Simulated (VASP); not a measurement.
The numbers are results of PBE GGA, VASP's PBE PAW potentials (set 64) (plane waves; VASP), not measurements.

Input for VASP

File POSCAR:
```
Tc
1
    2.7393600000     0.0000000000     0.0000000000
   -1.3696800000     2.3723550000     0.0000000000
    0.0000000000     0.0000000000     8.7696800000
Tc
4
Direct
 -0.0206300000   0.0023450000  -0.0042680000
  0.0131590000   0.0046510000   0.5101760000
  0.3574920000   0.6661570000   0.2485800000
  0.6499790000   0.3268470000   0.7455110000
```

KPOINTS:
```
Automatic mesh
0
Gamma
7 7 2
0 0 0
```

### INCAR
```
SYSTEM = Tc
PREC = Accurate
ENCUT = 300
EDIFF = 1E-6
NELM = 100
ALGO = Normal
LREAL = .FALSE.
LASPH = .TRUE.
ISMEAR = -1
SIGMA = 0.1
GGA = PE
LMAXMIX = 4
LWAVE = .FALSE.
LCHARG = .FALSE.
ISIF = 2
```

POTCAR, in this order: Tc_pv (PBE.64 set). Program: vasp_std.

The resulting files:

**OSZICAR**
```
       N       E                     dE             d eps       ncg     rms          rms(c)
DAV:   1     0.530433551531E+03    0.53043E+03   -0.24122E+04  3556   0.115E+03
DAV:   2    -0.232166441727E+02   -0.55365E+03   -0.54181E+03  3415   0.419E+02
DAV:   3    -0.439261056531E+02   -0.20709E+02   -0.20170E+02  4224   0.870E+01
DAV:   4    -0.442599208880E+02   -0.33382E+00   -0.33321E+00  3277   0.104E+01
DAV:   5    -0.442703588921E+02   -0.10438E-01   -0.10433E-01  3974   0.143E+00    0.336E+01
DAV:   6    -0.419891002793E+02    0.22813E+01   -0.87517E+00  3992   0.234E+01    0.116E+01
DAV:   7    -0.455571296131E+02   -0.35680E+01   -0.33403E+01  4226   0.403E+01    0.131E+01
DAV:   8    -0.412415981197E+02    0.43155E+01   -0.19755E+01  4181   0.207E+01    0.161E+00
DAV:   9    -0.413811846789E+02   -0.13959E+00   -0.15932E+00  4042   0.547E+00    0.169E+00
DAV:  10    -0.413495566240E+02    0.31628E-01   -0.12532E-01  3936   0.306E+00    0.775E-01
DAV:  11    -0.413507667549E+02   -0.12101E-02   -0.94245E-02  4099   0.279E+00    0.814E-01
DAV:  12    -0.413437253732E+02    0.70414E-02   -0.23812E-02  4127   0.136E+00    0.388E-01
DAV:  13    -0.413424289572E+02    0.12964E-02   -0.54058E-03  4136   0.661E-01    0.120E-01
DAV:  14    -0.413423363557E+02    0.92601E-04   -0.76033E-04  4125   0.233E-01    0.147E-02
DAV:  15    -0.413423373596E+02   -0.10039E-05   -0.45111E-05  4289   0.459E-02    0.160E-02
DAV:  16    -0.413423316610E+02    0.56986E-05   -0.10708E-05  3700   0.325E-02    0.584E-03
DAV:  17    -0.413423309129E+02    0.74814E-06   -0.18892E-06  2436   0.118E-02
   1 F= -.41342331E+02 E0= -.41285011E+02  d E =-.114640E+00
```

**OUTCAR**
```
------------------------ aborting loop because EDIFF is reached ----------------------------------------
  FORCE on cell =-STRESS in cart. coord.  units (eV):
  Direction    XX          YY          ZZ          XY          YZ          ZX
  --------------------------------------------------------------------------------------
  Total        1.2846450      1.1953465      1.7505197      0.3343869      0.0879162      0.1119400
  in kB       36.1144653     33.6040679     49.2113251      9.4004215      2.4715354      3.1469031
  external PRESSURE =      39.6432861 kB  Pullay stress =       0.0000000 kB
  volume of cell :       56.99
      direct lattice vectors                 reciprocal lattice vectors
     2.739360000  0.000000000  0.000000000     0.365048771  0.210761037  0.000000000
    -1.369680000  2.372355000  0.000000000     0.000000000  0.421522074  0.000000000
     0.000000000  0.000000000  8.769680000     0.000000000  0.000000000  0.114029246
 POSITION                                       TOTAL-FORCE (eV/Angst)
 -----------------------------------------------------------------------------------
      2.67964      0.00556      8.73225         0.281610     -0.035365      0.818546
      0.02968      0.01103      4.47408        -0.147066     -0.095708     -1.329871
      0.06688      1.58036      2.17997        -0.305954      0.013648     -0.124038
      1.33285      0.77540      6.53789         0.171410      0.117425      0.635363
 -----------------------------------------------------------------------------------
    total drift:                                0.000812      0.000126      0.000392
  FREE ENERGIE OF THE ION-ELECTRON SYSTEM (eV)
  ---------------------------------------------------
  free  energy   TOTEN  =       -41.3423309129 eV

  energy  without entropy=      -41.2276906831  energy(sigma->0) =      -41.28501080
```
(Selected blocks of OUTCAR.)

At this cut-off the stress carries a Pulay error, which pulls relaxed volumes low.

The structure comes from a computed database's Tc entry; how it stands against other phases isn't given here. The cell was not relaxed at this level, atoms are displaced from their ideal sites.
